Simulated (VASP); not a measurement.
# Ti2Sn (P6_3/mmc) in VASP: settings compared

One crystal, Ti2Sn, is run at these levels: PBE, r2SCAN; tasks: relaxation of cell and atoms, single point.

Everything below comes from runs of VASP 6.6.1. Logs are shortened: lines on timing, memory, paths and dates and some standing lists are left out, and cuts for length are marked.

### 1 The crystal as given

It takes space group P6_3/mmc (No. 194, hexagonal). Conventional cell: a = 4.757 Å, b = 4.757 Å, c = 5.667 Å, α = 90.00°, β = 90.00°, γ = 120.00°. Ti (site symmetry -3m) has 8 Ti at 2.83 to 3.09 Å and 6 Sn at 3.09 Å as nearest neighbours. Ti (site symmetry -6m2) is surrounded by 5 Sn at 2.75 to 2.83 Å and 6 Ti at 3.09 Å. Sn (site symmetry -6m2) is surrounded by 11 Ti at 2.75 to 3.09 Å.

The cell was built by a generator and needn't be a form met in nature.

### 2 Relaxation of cell and atoms, PBE

Contents of INCAR:

```
SYSTEM = Ti2Sn
PREC     = Accurate       ! precision mode
ENCUT    = 520            ! plane-wave cutoff, eV
EDIFF    = 1E-6           ! SCF threshold, eV
ISMEAR   = 0              ! smearing method
SIGMA    = 0.1            ! smearing width, eV
LREAL    = .False.        ! projectors in reciprocal space
LASPH    = .True.         ! aspherical terms in the spheres
NELM     = 120            ! most SCF steps
ALGO     = Normal         ! electronic algorithm
ISIF     = 3              ! what is computed and relaxed
LWAVE    = .False.        ! write WAVECAR
LCHARG   = .False.        ! write CHGCAR
GGA      = PE             ! functional
IBRION   = 2              ! ionic algorithm
NSW      = 90             ! ionic steps
EDIFFG   = -0.01          ! ionic threshold
KPAR     = 4
```

Contents of KPOINTS:

```
Automatic mesh
0
Gamma
  8 8 6
  0 0 0
```

Contents of POSCAR:

```
Ti2Sn
1.0
    4.7572623400      0.0000000000      0.0000000000
   -2.3786311700      4.1199100400      0.0000000000
    0.0000000000      0.0000000000      5.6670000000
Ti Sn
4 2
Direct
    0.0000000000      0.0000000000      0.0000000000
    0.0000000000      0.0000000000      0.5000000000
    0.3333333300      0.6666666700      0.7500000000
    0.6666666700      0.3333333300      0.2500000000
    0.3333333300      0.6666666700      0.2500000000
    0.6666666700      0.3333333300      0.7500000000
```

Potentials or basis: VASP PAW PBE potentials, release 64 (Ti_sv, Sn_d).

The run is started by

```console
$ cat potpaw_PBE.64/Ti_sv/POTCAR potpaw_PBE.64/Sn_d/POTCAR > POTCAR
$ mpirun -np 4 vasp_std > vasp.out
```

OUTCAR:

```text
SYSTEM = Ti2Sn
   PREC = Accurate
   ENCUT = 520
   EDIFF = 1E-6
   ISMEAR = 0
   LREAL = .False.
   LASPH = .True.
   NELM = 120
   ISIF = 3
   GGA = PE
   IBRION = 2
   NSW = 90
   EDIFFG = -0.01

 ion  position               nearest neighbor table
   1  0.000  0.000  0.000-   2 2.83   2 2.83   6 3.09   5 3.09   6 3.09   5 3.09   6 3.09   5 3.09

   2  0.000  0.000  0.500-   1 2.83   1 2.83   6 3.09   5 3.09   6 3.09   5 3.09   6 3.09   5 3.09

   3  0.333  0.667  0.750-   6 2.75   6 2.75   6 2.75   5 2.83   5 2.83
   4  0.667  0.333  0.250-   5 2.75   5 2.75   5 2.75   6 2.83   6 2.83
   5  0.333  0.667  0.250-   4 2.75   4 2.75   4 2.75   3 2.83   3 2.83   1 3.09   2 3.09   2 3.09
                             1 3.09   2 3.09   1 3.09
   6  0.667  0.333  0.750-   3 2.75   3 2.75   3 2.75   4 2.83   4 2.83   1 3.09   2 3.09   1 3.09
                             2 3.09   1 3.09   2 3.09

  LATTYP: Found a hexagonal cell.
 ALAT       =     4.7572623400
 C/A-ratio  =     1.1912313417

  Lattice vectors:

 A1 = (   4.7572623400,   0.0000000000,   0.0000000000)
 A2 = (  -2.3786311700,   4.1199100400,   0.0000000000)
 A3 = (   0.0000000000,   0.0000000000,   5.6670000000)

Analysis of symmetry for initial positions (statically):
=====================================================================
 Subroutine PRICEL returns:
 Original cell was already a primitive cell.

 Routine SETGRP: Setting up the symmetry group for a
 hexagonal supercell.

 Subroutine GETGRP returns: Found 24 space group operations
 (whereof 12 operations were pure point group operations)
 out of a pool of 24 trial point group operations.

The static configuration has the point symmetry D_3d.
 The point group associated with its full space group is D_6h.

Analysis of symmetry for dynamics (positions and initial velocities):
=====================================================================
 Subroutine PRICEL returns:
 Original cell was already a primitive cell.

 Routine SETGRP: Setting up the symmetry group for a
 hexagonal supercell.

 Subroutine GETGRP returns: Found 24 space group operations
 (whereof 12 operations were pure point group operations)
 out of a pool of 24 trial point group operations.

The dynamic configuration has the point symmetry D_3d.
 The point group associated with its full space group is D_6h.

 Subroutine INISYM returns: Found 24 space group operations
 (whereof 12 operations are pure point group operations),
 and found     1 'primitive' translations

[... 116 lines left out ...]
   EFERMI =   0.00;   METHOD = LEGACY
   ISMEAR =     0;   SIGMA  =   0.10  broadening in eV -4-tet -1-fermi 0-gaus
   EFERMI_NEDOS =   21; number of points for ismear=-14 and -15
   IALGO  =     38    algorithm
   IMIX   =      4    mixing-type and parameters
     AMIX     =   0.40;   BMIX     =  1.00
     AMIX_MAG =   1.60;   BMIX_MAG =  1.00
  volume/ion in A,a.u.               =      18.51       124.92
  Fermi-wavevector in a.u.,A,eV,Ry     =   1.442602  2.726123 28.315111  2.081102
  Thomas-Fermi vector in A             =   2.561104
   LORBIT       =      0    0 simple, 1 ext, 2 COOP (PROOUT), +10 PAW based schemes
   GGA     = PE    functional components
   LHFCALC =     F    Hartree Fock is set to
   AEXX    =    0.0000 exact exchange contribution
   IVDW    =     0    specifies the selected vdW correction
   LEPSILON=     F    determine dielectric tensor
   LRPA    =     F    only Hartree local field effects (RPA)
 conjugate gradient relaxation of ions
 non-spin polarized calculation
 Gauss-broadening in eV      SIGMA  =   0.10
  energy-cutoff  :      520.00
  volume of cell :      111.07
 maximum number of plane-waves:      3006
 NGX is ok and might be reduce to    36
   NGX = 17   NGY = 17   NGZ = 21

--------------------------------------- Ionic step        1  -------------------------------------------

 number of electron      76.0000027 magnetization

 Free energy of the ion-electron system (eV)
  ---------------------------------------------------
  ext. energy  EPLUGINS =         0.00000000
  ---------------------------------------------------
  free energy    TOTEN  =       -41.01474343 eV

  energy without entropy =      -41.00689758  energy(sigma->0) =      -41.01082050

------------------------ aborting loop because EDIFF is reached ----------------------------------------

  FORCE on cell =-STRESS in cart. coord.  units (eV):
  Direction    XX          YY          ZZ          XY          YZ          ZX
  --------------------------------------------------------------------------------------
  -------------------------------------------------------------------------------------
  Total       -0.3080963     -0.3080963     -0.7800011      0.0000000     -0.0000000      0.0000000
  in kB       -4.4442548     -4.4442548    -11.2514312      0.0000000     -0.0000000      0.0000000
  external PRESSURE =      -6.7133136 kB  Pullay stress =       0.0000000 kB
[... 147 lines left out ...]
--------------------------------------- Ionic step        5  -------------------------------------------

 number of electron      76.0000030 magnetization

 Free energy of the ion-electron system (eV)
  ---------------------------------------------------
  ext. energy  EPLUGINS =         0.00000000
  ---------------------------------------------------
  free energy    TOTEN  =       -41.01670607 eV

  energy without entropy =      -41.00906748  energy(sigma->0) =      -41.01288678

 E-fermi :   9.6244     XC(G=0): -11.5867

 val. band max:        9.5751453580   @ k =   0.5000   0.0000   0.1667
 cond. band min:       9.7343477154   @ k =   0.3750   0.1250   0.3333
 fundamental gap:      0.1592023574
 Fermi energy:         9.6244153735

 k-point     1 :       0.0000    0.0000    0.0000
  band No.  band energies     occupation
      1     -47.3188      2.00000
      2     -47.3100      2.00000
      3     -47.1716      2.00000
      4     -47.1212      2.00000
      5     -23.7437      2.00000
      6     -23.7208      2.00000
[... 1141 lines left out ...]
     44      11.1748      0.00000
     45      11.2773      0.00000

 [... further k-points ...]

------------------------ aborting loop because EDIFF is reached ----------------------------------------

  FORCE on cell =-STRESS in cart. coord.  units (eV):
  Direction    XX          YY          ZZ          XY          YZ          ZX
  --------------------------------------------------------------------------------------
  -------------------------------------------------------------------------------------
  Total       -0.0267067     -0.0267067      0.0006549      0.0000000     -0.0000000     -0.0000000
  in kB       -0.3875033     -0.3875033      0.0095021      0.0000000     -0.0000000     -0.0000000
  external PRESSURE =      -0.2551682 kB  Pullay stress =       0.0000000 kB
[... 21 lines left out ...]
  FREE ENERGIE OF THE ION-ELECTRON SYSTEM (eV)
  ---------------------------------------------------
  free  energy   TOTEN  =       -41.0167060720 eV

  energy  without entropy=      -41.0090674792  energy(sigma->0) =      -41.01288678

 reached required accuracy - stopping structural energy minimisation
```

OSZICAR:

```text
N       E                     dE             d eps       ncg     rms          rms(c)
DAV:   1     0.977554398027E+03    0.97755E+03   -0.38026E+04  3600   0.246E+03
DAV:   2     0.104708625989E+03   -0.87285E+03   -0.86169E+03  3600   0.682E+02
DAV:   3    -0.288764302384E+02   -0.13359E+03   -0.13037E+03  4727   0.232E+02
[... 47 lines left out ...]
DAV:   3    -0.410171333318E+02   -0.24174E-05   -0.45156E-03  4851   0.504E-01    0.167E-01
DAV:   4    -0.410167065263E+02    0.42681E-03   -0.26101E-03  5343   0.377E-01    0.234E-02
DAV:   5    -0.410167082601E+02   -0.17338E-05   -0.19700E-04  4800   0.949E-02    0.117E-02
DAV:   6    -0.410167072573E+02    0.10028E-05   -0.16253E-05  4697   0.307E-02    0.795E-03
DAV:   7    -0.410167060322E+02    0.12251E-05   -0.37980E-06  3462   0.144E-02    0.212E-03
DAV:   8    -0.410167060720E+02   -0.39785E-07   -0.55383E-07  2406   0.726E-03
   5 F= -.41016706E+02 E0= -.41012887E+02  d E =-.856248E-04
```

CONTCAR:

```text
Ti2Sn
   1.00000000000000
     4.7537555118916464    0.0000000000000000    0.0000000000000000
    -2.3768777559458232    4.1168730377690359   -0.0000000000000000
    -0.0000000000000000   -0.0000000000000000    5.6422286992534794
  Ti              Sn
     4     2
Direct
     0.0000000000000000    1.0000000000000000    0.0000000000000000
     0.0000000000000000    1.0000000000000000    0.5000000000000000
     0.3333333300000021    0.6666666699999979    0.7500000000000000
     0.6666666699999979    0.3333333300000021    0.2500000000000000
     0.3333333300000021    0.6666666699999979    0.2500000000000000
     0.6666666699999979    0.3333333300000021    0.7500000000000000

  0.00000000E+00  0.00000000E+00  0.00000000E+00
  0.00000000E+00  0.00000000E+00  0.00000000E+00
  0.00000000E+00  0.00000000E+00  0.00000000E+00
  0.00000000E+00  0.00000000E+00  0.00000000E+00
  0.00000000E+00  0.00000000E+00  0.00000000E+00
  0.00000000E+00  0.00000000E+00  0.00000000E+00
```

It took 1.9 min on 4 MPI ranks of AMD EPYC 9R45 (Zen 5), shared host; peak memory 0.31 GiB.

Results:

```yaml
Free_energy: -41.0167 eV
Relaxed_volume: 18.40 Å³/atom
Relaxed_cell: a = 4.754 Å, b = 4.754 Å, c = 5.642 Å, α = 90.00°, β = 90.00°, γ = 120.00°
Space_group_after_relaxing_to_0.05_Å: P6_3/mmc (No. 194)
Energy_gained_by_relaxing: 0.3 meV/atom
Ionic_steps: 5
Pressure_after_relaxing: 0.0 GPa
Band_gap_on_the_k_mesh: none (metal or under the smearing width)
```

The path:
```csv
step,energy change (eV),largest force (eV/Å),pressure (GPa),volume (Å³)
1,0.0000,0.0000,-0.67,111.07
2,-0.0009,0.0000,0.59,109.83
3,-0.0019,0.0000,0.07,110.35
4,-0.0019,0.0000,0.05,110.36
5,-0.0020,0.0000,-0.03,110.42
```

Final structure:
```cif
data_structure
_symmetry_space_group_name_H-M 'P 1'
_symmetry_Int_Tables_number 1
_cell_length_a 4.7538
_cell_length_b 4.7538
_cell_length_c 5.6422
_cell_angle_alpha 90.000
_cell_angle_beta 90.000
_cell_angle_gamma 120.000
_cell_volume 110.42
loop_
_atom_site_label
_atom_site_type_symbol
_atom_site_fract_x
_atom_site_fract_y
_atom_site_fract_z
_atom_site_occupancy
Ti1 Ti 0.00000 0.00000 0.00000 1
Ti2 Ti 0.00000 0.00000 0.50000 1
Ti3 Ti 0.33333 0.66667 0.75000 1
Ti4 Ti 0.66667 0.33333 0.25000 1
Sn1 Sn 0.33333 0.66667 0.25000 1
Sn2 Sn 0.66667 0.33333 0.75000 1
```

### 3 Relaxation of cell and atoms, PBE

This run uses another cell than the first one, of 18.40 Å³/atom, 0.994 times its volume.

INCAR: that of step 2 with these lines changed.

```diff
@@ -3,3 +3,3 @@
 ENCUT    = 520            ! plane-wave cutoff, eV
-EDIFF    = 1E-6           ! SCF threshold, eV
+EDIFF    = 1E-7           ! SCF threshold, eV
 ISMEAR   = 0              ! smearing method
@@ -15,4 +15,5 @@
 IBRION   = 2              ! ionic algorithm
-NSW      = 90             ! ionic steps
-EDIFFG   = -0.01          ! ionic threshold
+NSW      = 60             ! ionic steps
+EDIFFG   = -0.005         ! ionic threshold
+POTIM    = 0.3            ! step
 KPAR     = 4
```

KPOINTS is that of step 2.

Contents of POSCAR:

```
Ti2Sn                                   
1.0
    4.7537555119      0.0000000000      0.0000000000
   -2.3768777559      4.1168730378     -0.0000000000
   -0.0000000000     -0.0000000000      5.6422286993
  Ti              Sn            
     4     2
Direct
     0.0000000000000000    1.0000000000000000    0.0000000000000000
     0.0000000000000000    1.0000000000000000    0.5000000000000000
     0.3333333300000021    0.6666666699999979    0.7500000000000000
     0.6666666699999979    0.3333333300000021    0.2500000000000000
     0.3333333300000021    0.6666666699999979    0.2500000000000000
     0.6666666699999979    0.3333333300000021    0.7500000000000000
```

Potentials or basis: VASP PAW PBE potentials, release 64 (Ti_sv, Sn_d).

The run is started by

```console
$ cat potpaw_PBE.64/Ti_sv/POTCAR potpaw_PBE.64/Sn_d/POTCAR > POTCAR
$ mpirun -np 4 vasp_std > vasp.out
```

OUTCAR:

```text
SYSTEM = Ti2Sn
   PREC = Accurate
   ENCUT = 520
   EDIFF = 1E-7
   ISMEAR = 0
   LREAL = .False.
   LASPH = .True.
   NELM = 120
   ISIF = 3
   GGA = PE
   IBRION = 2
   NSW = 60
   EDIFFG = -0.005
   POTIM = 0.3

 ion  position               nearest neighbor table
   1  0.000  0.000  0.000-   2 2.82   2 2.82   6 3.09   5 3.09   6 3.09   5 3.09   6 3.09   5 3.09

   2  0.000  0.000  0.500-   1 2.82   1 2.82   6 3.09   5 3.09   6 3.09   5 3.09   6 3.09   5 3.09

   3  0.333  0.667  0.750-   6 2.74   6 2.74   6 2.74   5 2.82   5 2.82
   4  0.667  0.333  0.250-   5 2.74   5 2.74   5 2.74   6 2.82   6 2.82
   5  0.333  0.667  0.250-   4 2.74   4 2.74   4 2.74   3 2.82   3 2.82   1 3.09   2 3.09   2 3.09
                             1 3.09   2 3.09   1 3.09
   6  0.667  0.333  0.750-   3 2.74   3 2.74   3 2.74   4 2.82   4 2.82   1 3.09   2 3.09   1 3.09
                             2 3.09   1 3.09   2 3.09

  LATTYP: Found a hexagonal cell.
 ALAT       =     4.7537555119
 C/A-ratio  =     1.1868992179

  Lattice vectors:

[... 192 lines left out ...]

 val. band max:        9.5751197961   @ k =   0.5000   0.0000   0.1667
 cond. band min:       9.7342966055   @ k =   0.3750   0.1250   0.3333
 fundamental gap:      0.1591768094
 Fermi energy:         9.6243741047

 k-point     1 :       0.0000    0.0000    0.0000
  band No.  band energies     occupation
      1     -47.3189      2.00000
      2     -47.3101      2.00000
      3     -47.1717      2.00000
      4     -47.1214      2.00000
      5     -23.7438      2.00000
      6     -23.7209      2.00000
[... 1141 lines left out ...]
     44      11.1757      0.00000
     45      11.3100      0.00000

 [... further k-points ...]

------------------------ aborting loop because EDIFF is reached ----------------------------------------

  FORCE on cell =-STRESS in cart. coord.  units (eV):
  Direction    XX          YY          ZZ          XY          YZ          ZX
  --------------------------------------------------------------------------------------
  -------------------------------------------------------------------------------------
  Total       -0.0227406     -0.0227406     -0.0009878     -0.0000000     -0.0000000      0.0000000
  in kB       -0.3299576     -0.3299576     -0.0143323     -0.0000000     -0.0000000      0.0000000
  external PRESSURE =      -0.2247492 kB  Pullay stress =       0.0000000 kB

 VOLUME and BASIS-vectors are now :
 -----------------------------------------------------------------------------
  energy-cutoff  :      520.00
  volume of cell :      110.42
      direct lattice vectors                 reciprocal lattice vectors
     4.753755512  0.000000000  0.000000000     0.210359998  0.121451401  0.000000000
    -2.376877756  4.116873038  0.000000000     0.000000000  0.242902803  0.000000000
     0.000000000  0.000000000  5.642228699     0.000000000  0.000000000  0.177234928

 POSITION                                       TOTAL-FORCE (eV/Angst)
 -----------------------------------------------------------------------------------
      0.00000      0.00000      0.00000         0.000000     -0.000000      0.000000
      0.00000      0.00000      2.82111         0.000000     -0.000000      0.000000
     -0.00000      2.74458      4.23167        -0.000000      0.000000      0.000000
      2.37688      1.37229      1.41056         0.000000     -0.000000      0.000000
     -0.00000      2.74458      1.41056         0.000000      0.000000      0.000000
      2.37688      1.37229      4.23167        -0.000000     -0.000000      0.000000
 -----------------------------------------------------------------------------------
    total drift:                               -0.000014      0.000008      0.000000

  FREE ENERGIE OF THE ION-ELECTRON SYSTEM (eV)
  ---------------------------------------------------
  free  energy   TOTEN  =       -41.0164235092 eV

  energy  without entropy=      -41.0087843689  energy(sigma->0) =      -41.01260394

 reached required accuracy - stopping structural energy minimisation
```

OSZICAR:

```text
N       E                     dE             d eps       ncg     rms          rms(c)
DAV:   1     0.981050133242E+03    0.98105E+03   -0.37919E+04  3608   0.247E+03
DAV:   2     0.104574837279E+03   -0.87648E+03   -0.86515E+03  3600   0.686E+02
DAV:   3    -0.290223971869E+02   -0.13360E+03   -0.13030E+03  4678   0.232E+02
DAV:   4    -0.450268857872E+02   -0.16004E+02   -0.15725E+02  5344   0.683E+01
DAV:   5    -0.460916616868E+02   -0.10648E+01   -0.10610E+01  5432   0.150E+01    0.180E+01
DAV:   6    -0.410629238472E+02    0.50287E+01   -0.31858E+01  4883   0.331E+01    0.414E+00
DAV:   7    -0.410704009145E+02   -0.74771E-02   -0.23170E+00  5072   0.106E+01    0.337E+00
DAV:   8    -0.410667110319E+02    0.36899E-02   -0.11499E+00  4920   0.752E+00    0.297E+00
DAV:   9    -0.410154497999E+02    0.51261E-01   -0.58686E-01  5083   0.444E+00    0.615E-01
DAV:  10    -0.410153573675E+02    0.92432E-04   -0.57354E-02  4936   0.211E+00    0.315E-01
DAV:  11    -0.410163848429E+02   -0.10275E-02   -0.91782E-03  4992   0.675E-01    0.580E-02
DAV:  12    -0.410164329215E+02   -0.48079E-04   -0.46775E-04  5528   0.140E-01    0.455E-02
DAV:  13    -0.410164214465E+02    0.11475E-04   -0.12129E-04  5360   0.735E-02    0.121E-02
DAV:  14    -0.410164229005E+02   -0.14540E-05   -0.16563E-05  4792   0.337E-02    0.327E-03
DAV:  15    -0.410164234873E+02   -0.58678E-06   -0.19066E-06  4496   0.997E-03    0.719E-04
DAV:  16    -0.410164235092E+02   -0.21892E-07   -0.12663E-07  2912   0.284E-03
   1 F= -.41016424E+02 E0= -.41012604E+02  d E =-.410164E+02
```

CONTCAR:

```text
Ti2Sn
   1.00000000000000
     4.7537555118999997    0.0000000000000000    0.0000000000000000
    -2.3768777558999998    4.1168730377999996    0.0000000000000000
     0.0000000000000000    0.0000000000000000    5.6422286993000004
  Ti              Sn
     4     2
Direct
     0.0000000000000000    0.0000000000000000    0.0000000000000000
     0.0000000000000000    0.0000000000000000    0.5000000000000000
     0.3333333300000021    0.6666666699999979    0.7500000000000000
     0.6666666699999979    0.3333333300000021    0.2500000000000000
     0.3333333300000021    0.6666666699999979    0.2500000000000000
     0.6666666699999979    0.3333333300000021    0.7500000000000000

  0.00000000E+00  0.00000000E+00  0.00000000E+00
  0.00000000E+00  0.00000000E+00  0.00000000E+00
  0.00000000E+00  0.00000000E+00  0.00000000E+00
  0.00000000E+00  0.00000000E+00  0.00000000E+00
  0.00000000E+00  0.00000000E+00  0.00000000E+00
  0.00000000E+00  0.00000000E+00  0.00000000E+00
```

It took 37 s on 4 MPI ranks of AMD EPYC 9R45 (Zen 5), shared host; peak memory 0.3 GiB.

What came out:

* Free energy: -41.0164 eV
* Pressure after relaxing: 0.0 GPa
* Band gap on the k mesh: none (metal or under the smearing width)

Final structure:
```
CELL_PARAMETERS angstrom
4.75376 0.00000 0.00000
-2.37688 4.11687 0.00000
0.00000 0.00000 5.64223
ATOMIC_POSITIONS crystal
Ti 0.00000 0.00000 0.00000
Ti 0.00000 0.00000 0.50000
Ti 0.33333 0.66667 0.75000
Ti 0.66667 0.33333 0.25000
Sn 0.33333 0.66667 0.25000
Sn 0.66667 0.33333 0.75000
```

Caveat: the relaxation stopped at its first step, so nothing moved.

[end of part 1 of 2]
